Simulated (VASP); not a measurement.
A VASP calculation is set up with these files.

INCAR:
```
ALGO  =  Normal
EDIFF  =  1E-6
EDIFFG  =  -0.02
ENCUT  =  500
IBRION  =  2
ISIF  =  3
ISMEAR  =  1
ISPIN  =  2
LASPH  =  .TRUE.
LCHARG  =  .FALSE.
LMAXMIX  =  4
LORBIT  =  10
LREAL  =  .FALSE.
LWAVE  =  .FALSE.
MAGMOM  =  2*2.1 2*-0.1
NELM  =  100
NSW  =  40
PREC  =  Accurate
PSTRESS  =  300
SIGMA  =  0.1
SYSTEM  =  MnSb
```

File KPOINTS:
```
Automatic
0
Gamma
9 9 7
0 0 0
```

**POSCAR**
```
MnSb
1
    1.9135229371    -3.3143191950    -0.0000000000
    1.9135229371     3.3143191950     0.0000000000
   -0.0000000000     0.0000000000     4.5604952882
Mn Sb
2 2
Direct
  0.0000000000   0.0000000000   0.5000000000
  0.0000000000   0.0000000000   0.0000000000
  0.3333330000   0.6666670000   0.2500000000
  0.6666670000   0.3333330000   0.7500000000
```

POTCAR, in this order: Mn_pv Sb (LDA.64 set). Program: vasp_std.

Problem. Write an equivalent input for the unnamed code.

Solution. One equivalent input (not run):
Unnamed-code input:
```yaml
crystal:
  lattice:
    - [1.9135229, -3.3143192, 0.0000000]
    - [1.9135229, 3.3143192, 0.0000000]
    - [0.0000000, 0.0000000, 4.5604953]
  atoms:
    - { symbol: Mn, position: [0.0000000, 0.0000000, 0.5000000], spin: 2.1 }
    - { symbol: Mn, position: [0.0000000, 0.0000000, 0.0000000], spin: 2.1 }
    - { symbol: Sb, position: [0.3333330, 0.6666670, 0.2500000], spin: -0.1 }
    - { symbol: Sb, position: [0.6666670, 0.3333330, 0.7500000], spin: -0.1 }
kpoints:
  mp_grid: { grid: [9, 9, 7] }
hamiltonian:
  xc: lda
  pseudopotentials: { kind: paw }
magnetization: { spin_polarized: true }
scf:
  occupations: { method: methfessel_paxton, width: 0.1 }
  max_iter: 100
relax:
  max_steps: 40
  f_tol: 0.02
  cell: { p_target: 30 }
output: { forces: true, stress: true, eigenvalues: true }
```
What does not carry over: each code has its own PAW files, so the cut-off isn't converted (ENCUT is set for VASP's; basis.ecutwfc is left out, and the unnamed code then takes the one that its files recommend); the unnamed code stops its SCF on the density residual and VASP on the energy change (EDIFF); the unnamed code's lda is the Perdew-Wang form, while the LDA potentials of VASP carry Perdew-Zunger's.

The compound is MnSb in the NiAs type structure. It was relaxed first under an external pressure of 30 GPa.
